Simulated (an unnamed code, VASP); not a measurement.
# PtSeS (1T-PtSSe bilayer, like faces together): VASP beside the unnamed code

Wanted: the spread between two codes on one cell, functional and k mesh. Of the first pair: The structure shown is the start of the unnamed-code relaxation below; VASP solves that cell, so the two are compared at the walk's first step.

Program: the unnamed code. Level of theory: plane waves, with VASP 6.6.1 beside it; PBE with D3(BJ). Results are calculated unless marked as measured.

### 1. The structure

The cell holds 6 atoms: 2 Se, 2 Pt and 2 S. Cell: a = 3.660 Å, b = 3.660 Å, c = 45.445 Å, α = 90.0°, β = 90.0°, γ = 120.0°. Vacuum lies along c.

### 2. The unnamed code: relaxation, PBE with D3(BJ)

The unnamed code runs on its default PAW (the set named soft_2) files.

The two programs are compared at the cell with which this relaxation starts, whose forces are those of its first step.

input.yaml reads:

```yaml
crystal:
  lattice:
    - [3.66, 0.0, 0.0]
    - [-1.83, 3.1696529779, 0.0]
    - [0.0, 0.0, 45.4448152924]
  atoms:
    - { symbol: Se, position: [0.6666666667, 0.3333333333, 0.4202899688] }
    - { symbol: Pt, position: [0.0, 0.0, 0.4473113231] }
    - { symbol: S, position: [0.3333333333, 0.6666666667, 0.4669929344] }
    - { symbol: Se, position: [0.0, 0.0, 0.5797100312] }
    - { symbol: Pt, position: [0.3333333333, 0.6666666667, 0.5526886769] }
    - { symbol: S, position: [0.6666666667, 0.3333333333, 0.5330070656] }
  periodic: [true, true, false]
kpoints:
  mp_grid: { grid: [12, 12, 1] }
hamiltonian:
  xc: pbe
  dispersion: d3bj
scf:
  occupations: { method: fermi_dirac, width: 0.05 }
  convergence: { dr2_threshold: 1.0e-09 }
relax:
  f_tol: 0.004
  max_steps: 90
  cell: {}
output:
  write_potential: true
  write_density: true
  volumetric_format: npy
```

Run with:

```console
$ dft run input.yaml --threads 4 --pin off --max-ram 6144MiB --backend cpu --events-out ev --progress --plain --runs-dir out
```

Numbers of over 12 decimals in the logs are rounded to 6 here.

The log of the run:

```text
Warning: relax.cell: scf.convergence.dr2_threshold = 1e-9 eV is looser than the 2.01759575945e-10 eV advised for a relaxation that steers and ends on the stress (1e-10 eV for each atom of the cell: 6, times the square of relax.cell.stress_2d_tol = 0.05 N/m over 17.2 Å (the atoms' height at the walk's start and 5 Å past either face), 2.899e-2 GPa, over a crystal's default 0.05). What an SCF threshold leaves in a stress goes as its square root, and in the free energy as the threshold itself, and one threshold admits the most on a small cell: [figures from the program's tests cut] Set scf.convergence.dr2_threshold to 2.01759575945e-10 eV or tighter. [rest of the remark cut]
Engine: dft, x86_64-unknown-linux-gnu
Pseudopotentials: kind: paw
Pseudopotential: Se, paw, valence charge 16, recommended cutoff 420 eV (normal), Se.paw
Pseudopotential: Pt, paw, valence charge 18, recommended cutoff 420 eV (normal), Pt.paw
Pseudopotential: S, paw, valence charge 6, recommended cutoff 420 eV (normal), S.paw
Functional definition: PBE
  parameter kappa = 0.804
  parameter beta = 0.066725
  exchange = pbe_x(kappa = kappa, mu = beta*pi^2/3)
  correlation = pbe_c(beta = beta)
Crystal: 6 atoms, lattice volume = 527.202 Å³
Basis set: ecut = 420 eV, 10219 PW (Γ), exchange–correlation on 50×50×640 points (8 copies of the dense FFT grid, shifted against one another)
Bands: 48, of which v1, the nominal top of the filled ones, is band 40 counted from 1 (39 counted from 0)
Symmetry: 6 space group operations
Space group: P3m1 (ITA 156), of the structure as read, at distance tolerance 8.1e-5 Å
k-points: 19 of 144 (time reversal used)
Non-local potential: Se, projectors of the file, l = 0: 2, l = 1: 2, l = 2: 3, l = 3: 1
Non-local potential: Pt, projectors of the file, l = 0: 3, l = 1: 2, l = 2: 2, l = 3: 1
Non-local potential: S, projectors of the file, l = 0: 2, l = 1: 2, l = 2: 2
PAW form: soft (Blöchl's): semilocal exchange-correlation on the pseudo side does not see the compensation charge
PAW one-centre angular grid: Se, 590 points (default); XC on 64 Gauss nodes
PAW one-centre angular grid: Pt, 590 points (default); XC on 64 Gauss nodes
PAW one-centre angular grid: S, 110 points (default); XC on 64 Gauss nodes
Initial density: superposition of atomic densities (neutral atoms: chi_scale 0, normalization atom), corrected by the library's trained network
Initial wavefunctions: pseudopotential atomic-orbital guess
Functional: x = pbe(κ = 0.804, μ = 0.219515), c = pbe(β = 0.066725)
SCF iter   1: F=—  HF=-37791.353774 eV  |F-HF|=—  |Δ(HF+E_count)|=         —  Δρ=2.28e-3  dr2=5.22e-2  ethr=1.77e-3  ⟨swp⟩=17.2  Hψ=6227  notcnv=0
preconditioner: auto → Resta (q_TF=auto, 1.993 Å⁻¹)  ε∞=2.2  [insulator: Δε(μ)=0.779 eV  Ē_g=9.713 eV  σ=0.050 eV  W_gap=1.00  n_scr=46 (ndim 8)  ℏωp=10.7 eV  f_vac=0.760  D(μ)=0.00/eV (n_scr^D=0)  ε∞_Penn≈2.2  vacuum switching on, ρ_ref=6.8e-3 e/Å³]
SCF iter   2: F=—  HF=-37791.350452 eV  |F-HF|=—  |Δ(HF+E_count)|=   3.32e-3  Δρ=1.36e-3  dr2=3.39e-2  ethr=6.52e-5  ⟨swp⟩=3.6  Hψ=2255  notcnv=0  defer=37
SCF iter   3: F=—  HF=-37791.348439 eV  |F-HF|=—  |Δ(HF+E_count)|=   2.01e-3  Δρ=7.89e-4  dr2=1.35e-2  ethr=4.23e-5  ⟨swp⟩=2.9  Hψ=1486  notcnv=0  defer=37
SCF iter   4: F=—  HF=-37791.347480 eV  |F-HF|=—  |Δ(HF+E_count)|=   9.59e-4  Δρ=3.80e-4  dr2=2.10e-3  ethr=1.69e-5  ⟨swp⟩=2.4  Hψ=1251  notcnv=0  defer=37
SCF iter   5: F=—  HF=-37791.347494 eV  |F-HF|=—  |Δ(HF+E_count)|=   1.44e-5  Δρ=1.55e-4  dr2=5.74e-4  ethr=2.62e-6  ⟨swp⟩=3.2  Hψ=1576  notcnv=0  defer=37
SCF iter   6: F=—  HF=-37791.347483 eV  |F-HF|=—  |Δ(HF+E_count)|=   1.15e-5  Δρ=5.52e-5  dr2=2.35e-5  ethr=7.17e-7  ⟨swp⟩=2.6  Hψ=1357  notcnv=0  defer=37
SCF iter   7: F=—  HF=-37791.347431 eV  |F-HF|=—  |Δ(HF+E_count)|=   5.14e-5  Δρ=2.81e-5  dr2=3.25e-6  ethr=2.94e-8  ⟨swp⟩=3.2  Hψ=1780  notcnv=0  defer=37
SCF iter   8: F=—  HF=-37791.347552 eV  |F-HF|=—  |Δ(HF+E_count)|=   1.20e-4  Δρ=1.07e-5  dr2=1.39e-6  ethr=4.06e-9  ⟨swp⟩=3.0  Hψ=1878  notcnv=0  defer=37
SCF iter   9: F=—  HF=-37791.347552 eV  |F-HF|=—  |Δ(HF+E_count)|=   1.79e-7  Δρ=4.08e-6  dr2=1.69e-7  ethr=1.74e-9  ⟨swp⟩=3.6  Hψ=1934  notcnv=0  defer=37
SCF iter  10: F=—  HF=-37791.347552 eV  |F-HF|=—  |Δ(HF+E_count)|=   2.34e-8  Δρ=3.47e-6  dr2=1.02e-7  ethr=2.11e-10  ⟨swp⟩=2.9  Hψ=1836  notcnv=0  defer=37
[...]
Initial wavefunctions: pseudopotential atomic-orbital guess (no wavefunctions were taken with the density)
iter 1 solved again at ethr=5.13e-7 eV; its pass at ethr=3.10e-3 eV (dr2=4.10e-4 eV) is discarded
SCF iter   1: F=—  HF=-37792.565906 eV  |F-HF|=—  |Δ(HF+E_count)|=         —  Δρ=1.47e-5  dr2=1.91e-7  ethr=5.13e-7  ⟨swp⟩=5.1  Hψ=9056  notcnv=0
eigensolver tolerance schedule: the retry pair's looser diagonalisation over-reported the residual by 2143.30 of it (diagonalisation noise at 0.55 of the residual, at the tolerance the schedule requests for it); recorded, not acted on — ethr = c·dr2/N_el stays at c = 1.0e-1
SCF iter   2: F=—  HF=-37792.566130 eV  |F-HF|=—  |Δ(HF+E_count)|=   2.25e-4  Δρ=7.87e-6  dr2=5.41e-8  ethr=2.39e-10  ⟨swp⟩=5.0  Hψ=3170  notcnv=0
SCF iter   3: F=—  HF=-37792.566130 eV  |F-HF|=—  |Δ(HF+E_count)|=   3.13e-8  Δρ=1.68e-6  dr2=8.42e-8  ethr=6.76e-11  ⟨swp⟩=2.8  Hψ=1814  notcnv=0
SCF iter   4: F=—  HF=-37792.566130 eV  |F-HF|=—  |Δ(HF+E_count)|=   1.84e-9  Δρ=1.40e-6  dr2=1.03e-7  ethr=6.76e-11  ⟨swp⟩=2.8  Hψ=1432  notcnv=0
SCF iter   5: F=—  HF=-37792.566130 eV  |F-HF|=—  |Δ(HF+E_count)|=   5.29e-9  Δρ=6.19e-7  dr2=1.50e-8  ethr=6.76e-11  ⟨swp⟩=2.1  Hψ=1362  notcnv=0
SCF iter   6: F=-37792.566130 eV  HF=-37792.566130 eV  |F-HF|=4.29e-10  |Δ(HF+E_count)|=   1.03e-9  Δρ=2.31e-7  dr2=5.86e-10  ethr=1.25e-12  ⟨swp⟩=14.9  Hψ=7590  notcnv=0
SCF 8 converged in 6 iterations: F = -37792.566130 eV  dr2 = 5.86e-10
relax step   8: F+E_penalty+E_count = -37792.56613010 eV  Δ(F+E_penalty+E_count) = +3.951e-4 eV  max|allowed force component| = 3.009e-4 eV/Å  Δτ_max = 0.0000 Å  P = -0.004 N/m  Ω = 518.237 Å³  fix = [c, alpha, beta]  reactions: c -0.000 N/m  stress off target by 3.58e-3 N/m on what of the cell is left free  SCF on the basis re-selected at this cell (its energy is not comparable with the rows above)  (6 SCF iters)
basis re-selected at this cell: Δ(F+E_penalty+E_count) = +3.951e-4 eV, ΔP = -0.006 N/m vs the last step (what re-selecting the basis moved, of the pressure what is left beyond the Pulay correction that the steps carried, after the strain that the cell walked since its last selection, with what the two solves' SCF thresholds leave and, on support functions, any second-order correction that the steps lacked; it is no m [...]
WARN: The output density's exchange-correlation potential varies sharply where the density is thin. Do not read a vacuum level from v_tot or v_xc, or from such a field of the output density. On a cell that repeats whose density bears no net charge and no dipole along the vacuum's axis use v_es (v_loc + v_h of the components); under efield.dipole_correction with no amplitude use v_es + v_field, which holds any externa [...]
SCF converged after 6 iterations
Free energy (F): -37792.566130 eV
Harris-Foulkes:  -37792.566130 eV  (|F-HF|=4.29e-10)
Internal energy: -37792.565955 eV  (E = F + TS)
E sigma→0 (E₀):  -37792.566042 eV
Entropy (-TS):   -0.000175 eV (-0.029 meV/atom)
Fermi energy:    -4.569977 eV
--- Per-component energies (eV) ---
  E_band       = -2632.892548
  E_kinetic    = 1723.712866
  E_local      = -411152.603486  (includes V_loc(G=0)·N_el)
  E_nonlocal   = -735.682360
  E_hartree    = 204329.266604
  E_xc         = -925.915849
  E_vxc        = -976.573755  (∫ρ·V_xc dr)
  E_paw        = -23931.388438  (= ΣΔE_a)
  E_vpaw       = -150.279601  (= ΣTr[D̂ρ^β])
  E_aug_tail   = -0.000784  (compensation charges beyond the density's cutoff)
  E_ewald      = 192902.189813
  E_disp       = -2.144321  (pairwise vdW)
  E_smearing   = -0.000175  (= −TS)
  E_closure    = 0.000000  (closes the sum)
  Σ components = -37792.566130   (vs F -37792.566130, Δ=0.00e0)
--- Forces (eV/Å), atoms counted from 1 ---
  atom   1  Se    -0.00000000     0.00000000     0.00011872
  atom   2  Pt     0.00000000    -0.00000000    -0.00013347
  atom   3  S      0.00000000    -0.00000000     0.00024707
  atom   4  Se     0.00000000     0.00000000    -0.00013374
  atom   5  Pt     0.00000000    -0.00000000     0.00020208
  atom   6  S      0.00000000    -0.00000000    -0.00030096
  max |Σ_I F_I| component: 2.89e-7 eV/Å
--- 2D stress c σ (N/m, compression-positive) ---
       -0.003582       0.000000      -0.000000
       -0.000000      -0.003582       0.000000
       -0.000000       0.000000      -0.000000
  P = ½ c Tr σ = -0.0036 N/m
--- Band table (eV; the first three rows and the last of 19) ---
  k-point 0: bands = [... 36 lower, -5.8929, -5.6818, -5.6818, -5.2729, -2.6848, -2.6848, -2.4452, -2.4452, ... 4 higher]
  k-point 1: bands = [... 36 lower, -5.8730, -5.7657, -5.6570, -4.9685, -3.1519, -2.8936, -2.8136, -2.5481, ... 4 higher]
  k-point 2: bands = [... 36 lower, -5.9066, -5.8987, -5.6770, -5.0135, -3.8142, -3.5876, -3.0452, -2.7449, ... 4 higher]
  k-point 18: bands = [... 36 lower, -6.6823, -6.6788, -6.3921, -6.2418, -4.1365, -3.9092, -3.5237, -3.1351, ... 4 higher]
  the weakly bound empty levels are not read free of the cell's end (no_gap_told)
--- Relaxed structure (7 steps of the walk, 7 accepted, 1 SCFs on fresh bases) ---
  F+E_penalty+E_count = -37792.56613010 eV   max|allowed force component| = 3.009e-4 eV/Å   (the final SCF, on the basis selected at the relaxed cell)
  cell:  # Å, volume = 518.2371 Å³
    - [3.628748, -2.313143534668769e-18, 0]
    - [-1.814374, 3.142588, 0]
    - [0, 0, 45.4448152924]
  atoms:
    - { symbol: Se, position: [0.666667, 0.333333, 0.415353] }
    - { symbol: Pt, position: [0, 0, 0.445145] }
    - { symbol: S, position: [0.333333, 0.666667, 0.471587] }
    - { symbol: Se, position: [0, 0, 0.584681] }
    - { symbol: Pt, position: [0.333333, 0.666667, 0.554919] }
    - { symbol: S, position: [0.666667, 0.333333, 0.528316] }
```

It took 1.7 min on 4 threads of Intel Xeon Platinum 8175M at 2.50GHz (Skylake/Cascade Lake), shared host; peak memory 1.2 GiB.

### 3. VASP: single point, PBE with D3(BJ), start cell, pair 1

The same cell, functional, mesh and smearing now go to VASP, with its own data sets.

Lines of VASP's logs that name or quote its potential files are left out.

INCAR reads:

```
SYSTEM = PtSeS
PREC = Accurate
ENCUT = 400
EDIFF = 1E-06
NELM = 120
ISMEAR = -1
SIGMA = 0.05
LREAL = .FALSE.
ALGO = Normal
GGA = PE
IVDW = 12
NBANDS = 28
LASPH = .TRUE.
LORBIT = 11
LWAVE = .FALSE.
LCHARG = .FALSE.
ISIF = 2
LDIPOL = .TRUE.
IDIPOL = 3
DIPOL = 0.5 0.5 0.5
LVHAR = .TRUE.
GGA_COMPAT = .FALSE.
EFERMI = MIDGAP
NELMDL = -8
KPAR = 2
```

POSCAR reads:

```
PtSeS
1.0
    3.6600000000      0.0000000000      0.0000000000
   -1.8300000000      3.1696530000      0.0000000000
    0.0000000000      0.0000000000     45.4448150000
Se Pt S
2 2 2
Direct
    0.6666666667      0.3333333333      0.4202899715
    0.0000000000      0.0000000000      0.5797100285
    0.0000000000      0.0000000000      0.4473113159
    0.3333333333      0.6666666667      0.5526886841
    0.3333333333      0.6666666667      0.4669929452
    0.6666666667      0.3333333333      0.5330070768
```

KPOINTS reads:

```
Automatic mesh
0
Gamma
12 12 1
0 0 0
```

Potentials, in the order of the species: Se, Pt and S (PBE family, release 64).

Run with:

```console
$ mpirun -np 2 vasp_std
```

The log of the run:

```text
[banner, memory and clock lines left out]
running    2 mpi-ranks, on    1 nodes
 distrk:  each k-point on    1 cores,    2 groups
 distr:  one band on    1 cores,    1 groups

 POSCAR found type information on POSCAR SePtS
 POSCAR found :  3 types and       6 ions
 LDA part: xc-table for (Slater+PW92), standard interpolation
 POSCAR, INCAR and KPOINTS ok, starting setup
 FFT: planning ... GRIDC
 FFT: planning ... GRID_SOFT
 FFT: planning ... GRID
 WAVECAR not read
 entering main loop
       N       E                     dE             d eps       ncg     rms          rms(c)
DAV:   1     0.366314235808E+03    0.36631E+03   -0.12843E+04  1064   0.935E+02
DAV:   2     0.196617647268E+02   -0.34665E+03   -0.33267E+03  1668   0.202E+02
DAV:   3    -0.295148707145E+02   -0.49177E+02   -0.48669E+02  1352   0.892E+01
DAV:   4    -0.307224108445E+02   -0.12075E+01   -0.11980E+01  1456   0.160E+01
DAV:   5    -0.307446798839E+02   -0.22269E-01   -0.22222E-01  1400   0.217E+00
DAV:   6    -0.307454290465E+02   -0.74916E-03   -0.74860E-03  1476   0.381E-01
DAV:   7    -0.307454535325E+02   -0.24486E-04   -0.24485E-04  1404   0.597E-02
DAV:   8    -0.307454546334E+02   -0.11009E-05   -0.11010E-05  1292   0.119E-02    0.269E+01
DAV:   9    -0.286833122051E+02    0.20621E+01   -0.13253E+01  1112   0.286E+01    0.164E+01
DAV:  10    -0.285362673695E+02    0.14704E+00   -0.38458E+00  1152   0.163E+01    0.604E+00
DAV:  11    -0.283630092906E+02    0.17326E+00   -0.35526E-01  1148   0.534E+00    0.148E+00
DAV:  12    -0.283538973677E+02    0.91119E-02   -0.10684E-01  1244   0.226E+00    0.371E-01
DAV:  13    -0.283539186680E+02   -0.21300E-04   -0.60481E-03  1228   0.543E-01    0.391E-01
DAV:  14    -0.283542655273E+02   -0.34686E-03   -0.28002E-03  1268   0.247E-01    0.179E-01
[...]
DAV:  19    -0.283541106344E+02   -0.17748E-04   -0.17735E-06   788   0.598E-03    0.280E-03
DAV:  20    -0.283541218423E+02   -0.11208E-04   -0.66255E-07   840   0.359E-03    0.322E-03
DAV:  21    -0.283541321814E+02   -0.10339E-04   -0.37633E-07   796   0.241E-03    0.111E-03
DAV:  22    -0.283541402659E+02   -0.80845E-05   -0.35299E-07   812   0.154E-03    0.682E-04
DAV:  23    -0.283541435881E+02   -0.33223E-05   -0.93818E-08   740   0.124E-03    0.331E-04
DAV:  24    -0.283541456258E+02   -0.20377E-05   -0.58945E-08   688   0.699E-04    0.181E-04
DAV:  25    -0.283541467912E+02   -0.11654E-05   -0.34648E-08   724   0.442E-04    0.229E-04
DAV:  26    -0.283541473714E+02   -0.58013E-06   -0.16498E-08   696   0.270E-04
   1 F= -.30503647E+02 E0= -.30503604E+02  d E =-.856958E-04
```

From OUTCAR (step 3):

```text
ion  position               nearest neighbor table
   1  0.667  0.333  0.420-   3 2.44   3 2.44   3 2.44
   2  0.000  0.000  0.580-   4 2.44   4 2.44   4 2.44
   3  0.000  0.000  0.447-   5 2.29   5 2.29   5 2.29   1 2.44   1 2.44   1 2.44
   4  0.333  0.667  0.553-   6 2.29   6 2.29   6 2.29   2 2.44   2 2.44   2 2.44
   5  0.333  0.667  0.467-   3 2.29   3 2.29   3 2.29
   6  0.667  0.333  0.533-   4 2.29   4 2.29   4 2.29

  LATTYP: Found a hexagonal cell.
 ALAT       =     3.6600000000
 C/A-ratio  =    12.4166161202

 Subroutine GETGRP returns: Found  6 space group operations
 (whereof  6 operations were pure point group operations)

The static configuration has the point symmetry C_3v.

 Found     19 irreducible k-points:

   k-points           NKPTS =     19   k-points in BZ     NKDIM =     19   number of bands    NBANDS=     28

   dimension x,y,z NGX =    24 NGY =   24 NGZ =  300
   dimension x,y,z NGXF=    48 NGYF=   48 NGZF=  600

   ENCUT  =  400.0 eV  29.40 Ry    5.42 a.u.   5.97  5.97 74.11*2*pi/ulx,y,z

   NELECT =      44.0000    total number of electrons

 k-points in reciprocal lattice and weights: Automatic mesh
   0.00000000  0.00000000  0.00000000       0.007
   0.08333333  0.00000000  0.00000000       0.042
   0.16666667  0.00000000  0.00000000       0.042
   0.25000000 -0.00000000  0.00000000       0.042
   0.33333333  0.00000000  0.00000000       0.042
   0.41666667 -0.00000000  0.00000000       0.042
   0.50000000 -0.00000000  0.00000000       0.021
   0.08333333  0.08333333  0.00000000       0.042
   0.16666667  0.08333333  0.00000000       0.083
[...]
0.33333333  0.25000000  0.00000000       0.083
   0.33333333  0.33333333  0.00000000       0.014

 dipolmoment           0.000000      0.000000     -0.005763 electrons x Angstroem

 average (electrostatic) potential at core
       1 -61.2567       2 -61.3388       3 -77.5599       4 -77.6368       5 -94.5155
       6 -94.5888

 E-fermi :  -1.9404

 k-point     1 :       0.0000    0.0000    0.0000
  band No.  band energies     occupation
    ...
     18      -3.5055      2.00000
     19      -3.5055      2.00000
     20      -3.4001      2.00000
     21      -3.4001      2.00000
     22      -2.8847      2.00000
     23       0.3973      0.00000
     24       0.3973      0.00000
     25       0.5329      0.00000
     26       0.5329      0.00000
     27       1.5893      0.00000
    ...

 k-point     2 :       0.0833    0.0000    0.0000
  band No.  band energies     occupation
    ...
     18      -3.6948      2.00000
     19      -3.5142      2.00000
     20      -3.4081      2.00000
     21      -3.2515      2.00000
     22      -2.5441      1.99999
     23      -0.1475      0.00000
     24       0.0390      0.00000
     25       0.2267      0.00000
     26       0.3796      0.00000
     27       1.8022      0.00000
    ...

 k-point     3 :       0.1667    0.0000    0.0000
  band No.  band energies     occupation
    ...
     18      -3.6378      2.00000
     19      -3.6319      2.00000
     20      -3.5281      2.00000
     21      -3.1518      2.00000
     22      -2.3390      1.99931
     23      -1.0225      0.00000
     24      -0.8570      0.00000
     25      -0.0492      0.00000
     26       0.1181      0.00000
     27       2.2234      0.00000
    ...

 Edisp (eV)   -2.14950

  Total      10.97974    10.97974     9.66076     0.00000     0.00000     0.00000
  in kB      33.36763    33.36763    29.35925     0.00000     0.00000     0.00000
  external pressure =       32.03 kB  Pullay stress =        0.00 kB

  energy-cutoff  :      400.00
  volume of cell :      527.20
      direct lattice vectors                 reciprocal lattice vectors
     3.660000000  0.000000000  0.000000000     0.273224044  0.157745974  0.000000000
    -1.830000000  3.169653000  0.000000000     0.000000000  0.315491948  0.000000000
     0.000000000  0.000000000 45.444815000     0.000000000  0.000000000  0.022004711

 POSITION                                       TOTAL-FORCE (eV/Angst)
 -----------------------------------------------------------------------------------
      1.83000      1.05655     19.10000         0.000000     -0.000000     -1.657518
      0.00000      0.00000     26.34481         0.000000      0.000000      1.659820
      0.00000      0.00000     20.32798        -0.000000     -0.000000     -1.714036
     -0.00000      2.11310     25.11684        -0.000000     -0.000000      1.777442
     -0.00000      2.11310     21.22241         0.000000     -0.000000      3.522797
      1.83000      1.05655     24.22241        -0.000000     -0.000000     -3.588505
 -----------------------------------------------------------------------------------
    total drift:                               -0.000001      0.000000     -0.000121

  FREE ENERGIE OF THE ION-ELECTRON SYSTEM (eV)
  ---------------------------------------------------
  free  energy   TOTEN  =       -30.5036468518 eV

  energy  without entropy=      -30.5035611560  energy(sigma->0) =      -30.50360400

 vacuum level on the upper side and lower side of the slab         2.447         2.536

 total charge
# of ion       s       p       d       tot
------------------------------------------
    1        1.485   2.301   0.075   3.861
    2        1.485   2.302   0.075   3.861
    3        0.741   0.891   8.093   9.725
    4        0.741   0.890   8.092   9.723
    5        1.350   2.337   0.000   3.687
    6        1.351   2.338   0.000   3.688
--------------------------------------------------
tot          7.153  11.058  16.334  34.545

[... 3 further parts left out ...]
```

(Part 1 of 2 ends here.)

[Lines on the potential files, build, host, timing and source positions are cut from VASP's logs without a mark.]

[Logs are printed without paths, hosts, clocks, repeated set-up lines and the standing remarks that a program may print on its own settings, such as how far it seeks lower states.]

[Hosts, paths, dates, database ids (printed as entryN), source tags and the programs' standing remarks are cut or masked in the printed files.]

[VASP runs that did not converge can be left out without a line of their own.]
